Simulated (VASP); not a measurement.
# CuF2 (P4_2/mnm) in VASP: single point with r2SCAN

Aim: the single point of CuF2 with r2SCAN.

All numbers are computed with VASP 6.6.1; they aren't measurements. Logs are shortened: lines on timing, memory, paths and dates and some standing lists are left out, and cuts for length are marked.

## Step 1: The cell of the first run

The structure is tetragonal, space group P4_2/mnm (No. 136). The conventional cell has a = 4.718 Å, b = 4.718 Å, c = 3.102 Å, α = 90.00°, β = 90.00°, γ = 90.00°. Cu (site symmetry mmm) has 6 F at 2.03 Å within 2.7 Å. Within 2.7 Å of F (site symmetry m2m) lie 3 Cu at 2.03 Å and 1 F at 2.62 Å.

## Step 2: Single point, r2SCAN, collinear spin

POSCAR

```
CuF2
1.0
    4.7182756100      0.0000000000      0.0000000000
    0.0000000000      4.7182756100      0.0000000000
    0.0000000000      0.0000000000      3.1015663800
Cu F
2 4
Direct
    0.0000000000      0.0000000000      0.0000000000
    0.5000000000      0.5000000000      0.5000000000
    0.3040000000      0.3040000000      0.0000000000
    0.6960000000      0.6960000000      0.0000000000
    0.8040000000      0.1960000000      0.5000000000
    0.1960000000      0.8040000000      0.5000000000
```

INCAR.step1

```
PREC     = Accurate       # precision mode
ENCUT    = 660            # plane-wave cutoff, eV
ISMEAR   = -1             # smearing method
SIGMA    = 0.1            # smearing width, eV
LREAL    = F              # projectors in reciprocal space
LASPH    = T              # aspherical terms in the spheres
NELM     = 200            # most SCF steps
ISPIN    = 2              # spin polarisation
MAGMOM   = 1 1 0 0 0 0    # initial moments
LMAXMIX  = 4              # l up to which the mixer works
NBANDS   = 38             # bands
GGA      = PE             # functional
ALGO     = Normal         # electronic algorithm
EDIFF    = 1E-5           # SCF threshold, eV
LWAVE    = T              # write WAVECAR
LCHARG   = F              # write CHGCAR
GGA_COMPAT= F
```

INCAR.step2

```
PREC     = Accurate       # precision mode
ENCUT    = 660            # plane-wave cutoff, eV
EDIFF    = 1E-6           # SCF threshold, eV
ISMEAR   = -1             # smearing method
SIGMA    = 0.1            # smearing width, eV
LREAL    = F              # projectors in reciprocal space
LASPH    = T              # aspherical terms in the spheres
NELM     = 200            # most SCF steps
ALGO     = Normal         # electronic algorithm
ISIF     = 2              # what is computed and relaxed
LWAVE    = F              # write WAVECAR
LCHARG   = T              # write CHGCAR
ISPIN    = 2              # spin polarisation
MAGMOM   = 1 1 0 0 0 0    # initial moments
LORBIT   = 11             # projections on sites
LMAXMIX  = 4              # l up to which the mixer works
METAGGA  = R2SCAN         # meta-GGA
LMIXTAU  = T            
LELF     = T              # ELF
LVHAR    = T            
NBANDS   = 38             # bands
ISTART   = 1            
GGA_COMPAT= F
```

KPOINTS

```
regular mesh
0
Gamma
  5 5 8
```

Potentials or basis: VASP PAW PBE potentials, release 64 (Cu, F).

Started as:

```
cat potpaw_PBE.64/Cu/POTCAR potpaw_PBE.64/F/POTCAR > POTCAR
cp INCAR.step1 INCAR
mpirun -np 1 vasp_std > vasp.out
cp INCAR.step2 INCAR
mpirun -np 1 vasp_std > vasp.out
```

OUTCAR:

```text
PREC = Accurate
   ENCUT = 660
   EDIFF = 1E-6
   ISMEAR = -1
   LREAL = F
   LASPH = T
   NELM = 200
   ISIF = 2
   ISPIN = 2
   LORBIT = 11
   METAGGA = R2SCAN
   ISTART = 1

 ion  position               nearest neighbor table
   1  0.000  0.000  0.000-   3 2.03   4 2.03   5 2.03   6 2.03   5 2.03   6 2.03
   2  0.500  0.500  0.500-   5 2.03   6 2.03   3 2.03   4 2.03   3 2.03   4 2.03
   3  0.304  0.304  0.000-   1 2.03   2 2.03   2 2.03
   4  0.696  0.696  0.000-   1 2.03   2 2.03   2 2.03
   5  0.804  0.196  0.500-   2 2.03   1 2.03   1 2.03
   6  0.196  0.804  0.500-   2 2.03   1 2.03   1 2.03

  LATTYP: Found a simple tetragonal cell.
 ALAT       =     4.7182756100
 C/A-ratio  =     0.6573516760

  Lattice vectors:

 A1 = (   4.7182756100,   0.0000000000,   0.0000000000)
 A2 = (   0.0000000000,   4.7182756100,   0.0000000000)
 A3 = (   0.0000000000,   0.0000000000,   3.1015663800)

Analysis of symmetry for initial positions (statically):
=====================================================================
 Subroutine PRICEL returns:
 Original cell was already a primitive cell.

 Routine SETGRP: Setting up the symmetry group for a
 simple tetragonal supercell.

 Subroutine GETGRP returns: Found 16 space group operations
 (whereof  8 operations were pure point group operations)
 out of a pool of 16 trial point group operations.

The static configuration has the point symmetry D_2h.
 The point group associated with its full space group is D_4h.

Analysis of symmetry for dynamics (positions and initial velocities):
=====================================================================
 Subroutine PRICEL returns:
 Original cell was already a primitive cell.

 Routine SETGRP: Setting up the symmetry group for a
 simple tetragonal supercell.

 Subroutine GETGRP returns: Found 16 space group operations
 (whereof  8 operations were pure point group operations)
 out of a pool of 16 trial point group operations.

The dynamic configuration has the point symmetry D_2h.
 The point group associated with its full space group is D_4h.

Analysis of structural, dynamic, and magnetic symmetry:
=====================================================================
 Subroutine PRICEL returns:
 Original cell was already a primitive cell.

 Routine SETGRP: Setting up the symmetry group for a
 simple tetragonal supercell.

 Subroutine GETGRP returns: Found 16 space group operations
 (whereof  8 operations were pure point group operations)
 out of a pool of 16 trial point group operations.

The overall configuration has the point symmetry D_2h.
 The point group associated with its full space group is D_4h.

[... 144 lines left out ...]
 number of electron      49.9999995 magnetization       1.9999817

 Free energy of the ion-electron system (eV)
  ---------------------------------------------------
  ext. energy  EPLUGINS =         0.00000000
  ---------------------------------------------------
  free energy    TOTEN  =       -44.70607797 eV

  energy without entropy =      -44.61655510  energy(sigma->0) =      -44.66131654

 E-fermi :   1.6871     XC(G=0): -10.9158

 val. band max:        1.6807784009   @ k =   0.4000   0.4000   0.2500
 cond. band min:       1.7223494283   @ k =   0.2000   0.0000   0.2500
 fundamental gap:      0.0415710274
 Fermi energy:         1.6870752070

 spin component 1

 k-point     1 :       0.0000    0.0000    0.0000
  band No.  band energies     occupation
      1     -23.4394      1.00000
      2     -22.7417      1.00000
      3     -22.7417      1.00000
      4     -22.7167      1.00000
      5      -6.2109      1.00000
      6      -5.1930      1.00000
[... 949 lines left out ...]
     36      18.0145      0.00000
     37      19.5892      0.00000

 [... further k-points ...]

 spin component 2

 k-point     1 :       0.0000    0.0000    0.0000
  band No.  band energies     occupation
      1     -23.1743      1.00000
      2     -22.4549      1.00000
      3     -22.4549      1.00000
      4     -22.4247      1.00000
      5      -5.9333      1.00000
      6      -4.5307      1.00000
[... 949 lines left out ...]
     36      18.0927      0.00000
     37      19.6595      0.00000

 [... further k-points ...]

 [bands above 37 left out]

------------------------ aborting loop because EDIFF is reached ----------------------------------------

  FORCE on cell =-STRESS in cart. coord.  units (eV):
  Direction    XX          YY          ZZ          XY          YZ          ZX
  --------------------------------------------------------------------------------------
  -------------------------------------------------------------------------------------
  Total       -1.2892305     -1.2892305     -1.4875706      0.0000000      0.0000000      0.0000000
  in kB      -29.9153058    -29.9153058    -34.5175909      0.0000000      0.0000000      0.0000000
  external PRESSURE =     -31.4494008 kB  Pullay stress =       0.0000000 kB

 VOLUME and BASIS-vectors are now :
 -----------------------------------------------------------------------------
  energy-cutoff  :      660.00
  volume of cell :       69.05
      direct lattice vectors                 reciprocal lattice vectors
     4.718275610  0.000000000  0.000000000     0.211941837  0.000000000  0.000000000
     0.000000000  4.718275610  0.000000000     0.000000000  0.211941837  0.000000000
     0.000000000  0.000000000  3.101566380     0.000000000  0.000000000  0.322417733

 POSITION                                       TOTAL-FORCE (eV/Angst)
 -----------------------------------------------------------------------------------
      0.00000      0.00000      0.00000         0.000000     -0.000000     -0.000000
      2.35914      2.35914      1.55078         0.000000     -0.000000     -0.000000
      1.43436      1.43436      0.00000         0.041938      0.041938      0.000000
      3.28392      3.28392      0.00000        -0.041938     -0.041938     -0.000000
      3.79349      0.92478      1.55078         0.041938     -0.041938     -0.000000
      0.92478      3.79349      1.55078        -0.041938      0.041938     -0.000000
 -----------------------------------------------------------------------------------
    total drift:                                0.000000     -0.000000     -0.000000

  FREE ENERGIE OF THE ION-ELECTRON SYSTEM (eV)
  ---------------------------------------------------
  free  energy   TOTEN  =       -44.7060779714 eV

  energy  without entropy=      -44.6165550993  energy(sigma->0) =      -44.66131654

 total charge

# of ion       s       p       d       tot
------------------------------------------
    1        0.256   0.299   9.055   9.610
    2        0.256   0.299   9.055   9.610
    3        1.737   4.366   0.000   6.103
    4        1.737   4.366   0.000   6.103
    5        1.737   4.366   0.000   6.103
    6        1.737   4.366   0.000   6.103
--------------------------------------------------
tot          7.460  18.061  18.111  43.632

 magnetization (x)

# of ion       s       p       d       tot
------------------------------------------
    1       -0.005  -0.003   0.771   0.763
    2       -0.005  -0.003   0.771   0.763
    3        0.002   0.117   0.000   0.119
    4        0.002   0.117   0.000   0.119
    5        0.002   0.117   0.000   0.119
    6        0.002   0.117   0.000   0.119
--------------------------------------------------
tot         -0.003   0.463   1.542   2.001
```

OUTCAR.step1:

```text
PREC = Accurate
   ENCUT = 660
   ISMEAR = -1
   LREAL = F
   LASPH = T
[... 2182 lines left out ...]
      1.43436      1.43436      0.00000        -0.013600     -0.013600      0.000000
      3.28392      3.28392      0.00000         0.013600      0.013600     -0.000000
      3.79349      0.92478      1.55078        -0.013600      0.013600     -0.000000
      0.92478      3.79349      1.55078         0.013600     -0.013600      0.000000
 -----------------------------------------------------------------------------------
    total drift:                                0.000000     -0.000000     -0.000000

  FREE ENERGIE OF THE ION-ELECTRON SYSTEM (eV)
  ---------------------------------------------------
  free  energy   TOTEN  =       -23.7976460235 eV

  energy  without entropy=      -23.7070824765  energy(sigma->0) =      -23.75236425
```

Wall time 14 min (1 thread of Intel Xeon 8259CL, shared host); peak memory 0.35 GiB.

Results:

- Free energy: -44.7061 eV
- Pressure: -3.1 GPa
- Largest force: 0.059 eV/Å
- Band gap on the k mesh: zero (filled and empty bands overlap)
- Net moment: 2.00 μB per cell
- Site moments: Cu +0.76; F +0.12 μB
- Valence electrons inside the program's atomic spheres: Cu 9.61; F 6.10

Forces on the atoms (eV/Å):
```
Cu   0.000  0.000  0.000
Cu   0.000  0.000  0.000
F    0.042  0.042  0.000
F   -0.042 -0.042  0.000
F    0.042 -0.042  0.000
F   -0.042  0.042  0.000
```

Stress tensor (GPa, compression positive):
```
-2.99  0.00  0.00
 0.00 -2.99  0.00
 0.00  0.00 -3.45
```

Caveat: the cell stands under tension; the PAW data sets were made with another functional, which shifts forces and pressure a little. With open d or f shells a metallic result of r2SCAN can be an artefact of self-interaction; +U or a hybrid may open a gap.

The gap in the log of VASP goes by the Fermi energy; the results here count the filled bands.